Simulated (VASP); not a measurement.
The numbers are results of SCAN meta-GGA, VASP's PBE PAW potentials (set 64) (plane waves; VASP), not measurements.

VASP input:

KPOINTS:
```
Automatic mesh
0
Gamma
10 10 10
0 0 0
```

**INCAR**
```
SYSTEM = Sn
PREC = Accurate; ENCUT = 520; LREAL = .FALSE.
LASPH = .TRUE.
EDIFF = 1E-7; NELM = 100; ALGO = Normal
LMAXMIX = 4; LMIXTAU = .TRUE.
ISMEAR = 1; SIGMA = 0.1
METAGGA = SCAN
ISIF = 2
LWAVE = .FALSE.; LCHARG = .FALSE.
```

### POSCAR
```
Sn
3.342270
  0.0000000000   1.0000001423   1.0000001423
  1.0000001423   0.0000000000   1.0000001423
  1.0000001423   1.0000001423   0.0000000000
Sn
2
direct
  0.0000000000   0.0000000000   0.0000000000
  0.2500000000   0.2500000000   0.2500000000
```

POTCAR, in this order: Sn_d (PBE.64 set). Program: vasp_std.

Question: What will the output report for the number of irreducible k-points (NKPTS), largest plane-wave count, number of space-group operations, FFT grid (NGX, NGY, NGZ)?

Answer: 
```yaml
number of irreducible k-points (NKPTS): 47
largest_plane_wave_count: 2044
number_of_space_group_operations: 48
FFT grid (NGX, NGY, NGZ): 36 × 36 × 36
```

The compound is Sn in the diamond structure, grey tin, stable below 13 °C. This cell is one point of a volume scan, at 1.06 of the reference volume.
